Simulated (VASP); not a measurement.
Runs of VASP 6.6.1 on AlBiF2. The cell holds a slab with vacuum, 4 atoms: a = 4.393 Å, b = 4.393 Å, c = 32.000 Å, α = 90.00°, β = 90.00°, γ = 120.00°. The cell was built by a generator and needn't be a form met in nature.

```tsv
cell	k mesh	smearing	gap on the mesh (eV)	largest force (eV/Å)
P3m1, 133.69 Å³/atom	6 × 6 × 1	gaussian 0.1 eV	0.49	2.16
P3m1, 162.29 Å³/atom	9 × 9 × 1	gaussian 0.02 eV	0.33	0.13
P3m1, 162.17 Å³/atom	9 × 9 × 1	gaussian 0.02 eV	0.33	0.14
P3m1, 162.17 Å³/atom	6 × 6 × 1	gaussian 0.1 eV	(a)	0.13
```

Alike in all rows: task single point; level PBE+D3(BJ); potentials or basis VASP PAW PBE potentials, release 64 (Al, Bi_d, F); no spin polarisation; cutoff (eV) 520.

Estimate the missing entries.

(a) 0.32.

Caveats: spin-orbit coupling is left out, which as a rule narrows the gap of such compounds by several tenths of an eV.

A k mesh can miss the band edges, and the runs leave out spin-orbit coupling on Bi.

Time and hardware: 4 timed runs behind this (PBE+D3(BJ) single point; inputs of 4 atoms) took 3.7 to 6.5 min of wall time each, on one MPI rank of Intel Xeon 6975P-C (Granite Rapids). Launch command: `mpirun -np 1 vasp_std > vasp.out`. The hosts were shared, so the times are rough.
